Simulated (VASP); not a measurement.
Output of a VASP run:

**OSZICAR**
```
       N       E                     dE             d eps       ncg     rms          rms(c)
DAV:   1     0.117254003256E+03    0.11725E+03   -0.81839E+03  1136   0.117E+03
DAV:   2    -0.178588215008E+02   -0.13511E+03   -0.13005E+03  1328   0.421E+02
DAV:   3    -0.239362949018E+02   -0.60775E+01   -0.59046E+01  1668   0.734E+01
DAV:   4    -0.242734236152E+02   -0.33713E+00   -0.33613E+00  1604   0.178E+01
DAV:   5    -0.242872142214E+02   -0.13791E-01   -0.13784E-01  1764   0.285E+00    0.134E+01
DAV:   6    -0.206590769502E+02    0.36281E+01   -0.18581E+01  1648   0.370E+01    0.399E+00
DAV:   7    -0.205556798508E+02    0.10340E+00   -0.68307E-01  1436   0.835E+00    0.240E+00
DAV:   8    -0.205532372039E+02    0.24426E-02   -0.10805E-01  1524   0.338E+00    0.559E-01
DAV:   9    -0.205514907905E+02    0.17464E-02   -0.16992E-02  1540   0.994E-01    0.287E-01
DAV:  10    -0.205517620553E+02   -0.27126E-03   -0.99986E-04  1616   0.430E-01    0.723E-02
DAV:  11    -0.205516963887E+02    0.65667E-04   -0.35998E-04  1376   0.120E-01    0.245E-02
DAV:  12    -0.205516935719E+02    0.28168E-05   -0.18920E-05  1512   0.571E-02    0.413E-03
DAV:  13    -0.205516933053E+02    0.26658E-06   -0.50782E-07   772   0.771E-03
   1 F= -.20551693E+02 E0= -.20550917E+02  d E =-.155238E-02
```

### OUTCAR
```
------------------------ aborting loop because EDIFF is reached ----------------------------------------
  FORCE on cell =-STRESS in cart. coord.  units (eV):
  Direction    XX          YY          ZZ          XY          YZ          ZX
  --------------------------------------------------------------------------------------
  Total        0.6756404      0.6756404      0.6756404      0.0000000      0.0000000      0.0000000
  in kB       49.0493689     49.0493689     49.0493689      0.0000000      0.0000000      0.0000000
  external PRESSURE =      49.0493689 kB  Pullay stress =       0.0000000 kB
  volume of cell :       22.07
      direct lattice vectors                 reciprocal lattice vectors
     0.000000000  2.226320000  2.226320000    -0.224585864  0.224585864  0.224585864
     2.226320000  0.000000000  2.226320000     0.224585864 -0.224585864  0.224585864
     2.226320000  2.226320000  0.000000000     0.224585864  0.224585864 -0.224585864
  FREE ENERGIE OF THE ION-ELECTRON SYSTEM (eV)
  ---------------------------------------------------
  free  energy   TOTEN  =       -20.5516933053 eV

  energy  without entropy=      -20.5501409250  energy(sigma->0) =      -20.55091712
```
(Selected blocks of OUTCAR.)

**POSCAR**
```
NbC
1
    0.0000000000     2.2263200000     2.2263200000
    2.2263200000     0.0000000000     2.2263200000
    2.2263200000     2.2263200000     0.0000000000
Nb C
1 1
Direct
  0.0000000000   0.0000000000   0.0000000000
  0.5000000000   0.5000000000   0.5000000000
```

**Question.** Write an INCAR and KPOINTS that could have produced this output.

**Answer.** This is not unique; one that fits is the input of the run itself, PBE GGA, plane waves, VASP's PBE PAW potentials (set 64).

### KPOINTS
```
Regular mesh
0
G
  10 10 10
0 0 0
```

**INCAR**
```
ALGO  =  Normal
EDIFF  =  1E-6
ENCUT  =  400
GGA  =  PE
ISIF  =  2
ISMEAR  =  0
LASPH  =  .True.
LCHARG  =  .False.
LMAXMIX  =  4
LREAL  =  .False.
LWAVE  =  .False.
NELM  =  100
PREC  =  Accurate
SIGMA  =  0.1
SYSTEM  =  NbC
```

POTCAR, in this order: Nb_sv C (PBE.64 set). Program: vasp_std.

At this cut-off the stress carries a Pulay error, which pulls relaxed volumes low.

The structure comes from a computed database's NbC entry; how it stands against other phases isn't given here. The cell was not relaxed at this level. The electron count is odd and the run is not spin-polarised, which forces a metal.
